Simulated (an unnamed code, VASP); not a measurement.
# HfTe2: VASP beside the unnamed code

One calculation is typed for both programs; each brings its own data sets and cutoff. How far apart do they land? The cell is taken from a series of runs on this material, whose earlier steps may have relaxed, scaled, displaced or heated it; both programs get it as it stands.

Main program and level: unnamed code; plane waves, with VASP 6.6.1 beside it; zone-centre phonons at LDA.

## (1) The structure

The cell holds 3 atoms: 1 Hf and 2 Te. Cell: a = 3.764 Å, b = 3.764 Å, c = 31.000 Å, α = 90.0°, β = 90.0°, γ = 120.0°. Vacuum lies along c.

As a file:

```cif
data_structure
_symmetry_space_group_name_H-M 'P 1'
_symmetry_Int_Tables_number 1
_cell_length_a 3.7639
_cell_length_b 3.7639
_cell_length_c 31.0000
_cell_angle_alpha 90.000
_cell_angle_beta 90.000
_cell_angle_gamma 120.000
_cell_volume 380.34
loop_
_atom_site_label
_atom_site_type_symbol
_atom_site_fract_x
_atom_site_fract_y
_atom_site_fract_z
_atom_site_occupancy
Hf1 Hf 0.33333 0.66667 0.32258 1
Te2 Te 0.66667 0.33333 0.38204 1
Te3 Te 0.66667 0.33333 0.26312 1
```

## (2) the unnamed code: zone-centre phonons, LDA

The unnamed code runs on its PAW soft_1 files.

Second derivatives magnify differences that forces hide, and they need a tight electronic threshold.

Input file input.yaml:

```yaml
crystal:
  lattice:
    - [3.7639016822, 0.0, 0.0]
    - [-1.8819508411, 3.2596344741, 0.0]
    - [0.0, 0.0, 31.0]
  atoms:
    - { symbol: Hf, position: [0.3333333333, 0.6666666667, 0.3225806452] }
    - { symbol: Te, position: [0.6666666667, 0.3333333333, 0.3820446937] }
    - { symbol: Te, position: [0.6666666667, 0.3333333333, 0.2631165966] }
  periodic: [true, true, false]
kpoints:
  mp_grid: { grid: [12, 12, 1] }
hamiltonian:
  xc: lda
  pseudopotentials: { kind: paw, paw: { folder: soft_1 }, xc_functional: pbe }
scf:
  occupations: { method: gaussian, width: 0.02 }
output:
  eigenvalues: true
phonons:
  method: dfpt
```

Launch:

```
> dft run input.yaml --threads 4 --pin off --max-ram 16384MiB --backend cpu --events-out ev --progress --plain --runs-dir out
```

Numbers of over 12 decimals in the logs are rounded to 6 here.

The log of the run:

```text
Warning: crystal.symmetry: narrowed to the stabiliser of the run's FFT grids — unitary ops 12 → 6. A phonons.method: dfpt run fills in the rows of the dynamical matrix that it does not solve by its symmetry operations, which is exact only for operations that map its FFT grids onto themselves: filled in by any other, the frequencies could depend on the order in which like atoms are typed, or, by more than the grids' own error, on where the crystal sits among the grids' points. Excluded: 6 operations. The run can therefore solve more perturbations, solve them on more k-points, or both, and cost more. [rest of the remark cut]
Engine: dft, aarch64-unknown-linux-gnu
Pseudopotentials: kind: paw
Pseudopotential: Hf, paw, valence charge 26, recommended cutoff 420 eV (normal), soft_1/Hf.paw
Pseudopotential: Te, paw, valence charge 16, recommended cutoff 420 eV (normal), soft_1/Te.paw
Functional definition: SPW92
  exchange = slater_x
  correlation = pw_c
Crystal: 3 atoms, lattice volume = 380.337 Å³
Basis set: ecut = 420 eV, 7495 PW (Γ), exchange–correlation on 54×54×432 points (8 copies of the dense FFT grid, shifted against one another)
Bands: 35, of which v1, the nominal top of the filled ones, is band 29 counted from 1 (28 counted from 0)
Symmetry: 12 space group operations
k-points: 43 of 144 (irreducible under 2 space group operations, time reversal used)
Non-local potential: Hf, projectors of the file, l = 0: 3, l = 1: 2, l = 2: 2, l = 3: 3
Non-local potential: Te, projectors of the file, l = 0: 2, l = 1: 2, l = 2: 2, l = 3: 1
PAW form: soft (Blöchl's): semilocal exchange-correlation on the pseudo side does not see the compensation charge
PAW frozen core: Hf, regenerated for the run's functional, and the local potential with it (the file was generated under x = pbe(κ = 0.804, μ = 0.219515), c = pbe(β = 0.066725))
PAW frozen core: Te, regenerated for the run's functional, and the local potential with it (the file was generated under x = pbe(κ = 0.804, μ = 0.219515), c = pbe(β = 0.066725))
PAW one-centre angular grid: Hf, 590 points (default); XC on 64 Gauss nodes
PAW one-centre angular grid: Te, 590 points (default); XC on 64 Gauss nodes
Initial density: superposition of atomic densities (neutral atoms: chi_scale 0, normalization atom)
Initial wavefunctions: pseudopotential atomic-orbital guess
Functional: x = slater, c = lda
iter 1 solved again at ethr=1.90e-3 eV; its pass at ethr=3.10e-3 eV (dr2=1.10e0 eV) is discarded
SCF iter   1: F=—  HF=-29134.200682 eV  |F-HF|=—  |Δ(HF+E_count)|=         —  Δρ=1.39e-2  dr2=1.11e0  ethr=1.90e-3  ⟨swp⟩=1.7  Hψ=11997  notcnv=0
preconditioner: auto → Resta (q_TF=auto, 1.994 Å⁻¹)  ε∞=1.9  [insulator: Δε(μ)=0.237 eV  Ē_g=11.188 eV  σ=0.020 eV  W_gap=1.00  n_scr=48 (ndim 8)  ℏωp=10.4 eV  f_vac=0.749  D(μ)=0.00/eV (n_scr^D=0)  ε∞_Penn≈1.9  vacuum switching on, ρ_ref=9.1e-3 e/Å³]
SCF iter   2: F=—  HF=-29133.873684 eV  |F-HF|=—  |Δ(HF+E_count)|=   3.27e-1  Δρ=6.21e-3  dr2=1.39e-1  ethr=1.90e-3  ⟨swp⟩=3.6  Hψ=2780  notcnv=0  defer=4
SCF iter   3: F=—  HF=-29133.843984 eV  |F-HF|=—  |Δ(HF+E_count)|=   2.97e-2  Δρ=1.57e-3  dr2=6.22e-3  ethr=2.39e-4  ⟨swp⟩=4.4  Hψ=3757  notcnv=0  defer=4
SCF iter   4: F=—  HF=-29133.843265 eV  |F-HF|=—  |Δ(HF+E_count)|=   7.19e-4  Δρ=7.21e-4  dr2=2.55e-3  ethr=1.07e-5  ⟨swp⟩=3.1  Hψ=3661  notcnv=0  defer=16
SCF iter   5: F=—  HF=-29133.842998 eV  |F-HF|=—  |Δ(HF+E_count)|=   2.67e-4  Δρ=4.01e-4  dr2=2.91e-3  ethr=4.39e-6  ⟨swp⟩=3.3  Hψ=3777  notcnv=0  defer=16
SCF iter   6: F=—  HF=-29133.842553 eV  |F-HF|=—  |Δ(HF+E_count)|=   4.45e-4  Δρ=1.17e-4  dr2=8.07e-5  ethr=4.39e-6  ⟨swp⟩=2.4  Hψ=2024  notcnv=0  defer=17
SCF iter   7: F=—  HF=-29133.842529 eV  |F-HF|=—  |Δ(HF+E_count)|=   2.38e-5  Δρ=4.60e-5  dr2=6.46e-6  ethr=1.39e-7  ⟨swp⟩=3.1  Hψ=3335  notcnv=0  defer=17
SCF iter   8: F=—  HF=-29133.842533 eV  |F-HF|=—  |Δ(HF+E_count)|=   3.73e-6  Δρ=1.07e-5  dr2=5.04e-7  ethr=1.11e-8  ⟨swp⟩=3.0  Hψ=3365  notcnv=0  defer=17
SCF iter   9: F=—  HF=-29133.842611 eV  |F-HF|=—  |Δ(HF+E_count)|=   7.79e-5  Δρ=2.51e-6  dr2=2.31e-8  ethr=8.69e-10  ⟨swp⟩=3.1  Hψ=2994  notcnv=0  defer=17
SCF iter  10: F=—  HF=-29133.842611 eV  |F-HF|=—  |Δ(HF+E_count)|=   1.04e-8  Δρ=6.50e-7  dr2=1.30e-9  ethr=3.98e-11  ⟨swp⟩=3.3  Hψ=3332  notcnv=0  defer=17
SCF iter  11: F=—  HF=-29133.842611 eV  |F-HF|=—  |Δ(HF+E_count)|=  3.09e-10  Δρ=1.53e-7  dr2=7.25e-11  ethr=2.24e-12  ⟨swp⟩=3.0  Hψ=3153  notcnv=0  defer=17
SCF iter  12: F=-29133.842611 eV  HF=-29133.842611 eV  |F-HF|=1.31e-10  |Δ(HF+E_count)|=  1.35e-10  Δρ=2.40e-8  dr2=2.22e-12  ethr=1.00e-12  ⟨swp⟩=14.5  Hψ=10932  notcnv=0
SCF 1 converged in 12 iterations: F = -29133.842611 eV  dr2 = 2.22e-12
  greatest PAW one-centre occupation: 0.999 electrons in one spin orbital (limit 2), on the Te atom at site 2 (counted from 0), in its partial waves of l = 2
DFPT response loops at Γ: preconditioner auto → none (partly filled bands, converged f_vac=0.754); β = 0.50; Broyden in place of MSR1
SCF converged after 12 iterations
Free energy (F): -29133.842611 eV
Harris-Foulkes:  -29133.842611 eV  (|F-HF|=1.31e-10)
Internal energy: -29133.842108 eV  (E = F + TS)
E sigma→0 (E₀):  -29133.842359 eV
Entropy (-TS):   -0.000503 eV (-0.168 meV/atom)
Fermi energy:    -5.414979 eV
--- Per-component energies (eV) ---
  E_band       = -1579.431099
  E_kinetic    = 757.322072
  E_local      = -161061.513000  (includes V_loc(G=0)·N_el)
  E_nonlocal   = 218.109302
  E_hartree    = 79916.965731
  E_xc         = -508.081132
  E_vxc        = -459.868677  (∫ρ·V_xc dr)
  E_paw        = -16494.493876  (= ΣΔE_a)
  E_vpaw       = -867.412316  (= ΣTr[D̂ρ^β])
  E_aug_tail   = 0.000260  (compensation charges beyond the density's cutoff)
  E_ewald      = 68034.034163
  E_core_change = 3.814372  (= ΣΔE_core)
  E_smearing   = -0.000503  (= −TS)
  E_closure    = 0.000000  (closes the sum)
  Σ components = -29133.842611   (vs F -29133.842611, Δ=0.00e0)
--- Band table (eV; the first three rows and the last of 43) ---
  k-point 0: bands = [... 25 lower, -6.3915, -6.3915, -5.4033, -5.4033, -4.3393, -1.9518 (-1.9517°), -1.9518 (-1.9517°), -1.8040, ... 2 higher]
  k-point 1: bands = [... 25 lower, -6.6926, -6.3374, -5.5703, -5.5647, -4.3760, -2.1804, -2.1108, -1.9116, ... 2 higher]
  k-point 2: bands = [... 25 lower, -6.9970, -6.1949, -5.9621, -5.9368, -4.5685, -2.5729, -2.1882, -2.1330, ... 2 higher]
  k-point 42: bands = [... 25 lower, -8.2555, -7.6176, -7.5718, -6.2677, -4.6952, -2.5177, -1.9705, -1.7713, ... 2 higher]
  ° read free of the cell's end (the report's vacuum.weakly_bound_levels)
--- Phonons (Γ-DFPT): 6 representative perturbations + reference, on 43 of 144 k-points (Σ response iterations 28) ---
  ASR residual: 2.855e-4 → 0.000e0 eV/Å²; symmetrization residual: 2.740e-5 eV/Å²
  The last average, over the group as it would stand without the narrowing to the FFT grids, took up to 1.395e-4 eV/Å² of the zone centre's force constants
  ASR residual per site (eV/Å²): 2.86e-4 2.61e-4 1.90e-4
  Γ frequencies (cm⁻¹): 0.00 0.00 0.00 14.55 14.55 63.40 63.40 154.23 183.23
  non-analytic LO–TO correction: not included (Born effective charges unavailable; polar crystals: no LO–TO splitting at Γ)
```

Run time: 1.9 min. Hardware: 4 threads of Arm Neoverse V2, shared host; peak memory 1.9 GiB.

Reading the cycles: dr2 is the Hartree energy of the density residual (eV), the measure of convergence; HF is the Harris–Foulkes estimate of the energy, which meets the free energy F at convergence.

(Continued in part 2 of 2.)

[Lines on the potential files, build, host, timing and source positions are cut from VASP's logs without a mark.]

[Logs are printed without paths, hosts, clocks, repeated set-up lines and the standing remarks that a program may print on its own settings, such as how far it seeks lower states.]

[Hosts, paths, dates, database ids (printed as entryN), source tags and the programs' standing remarks are cut or masked in the printed files.]
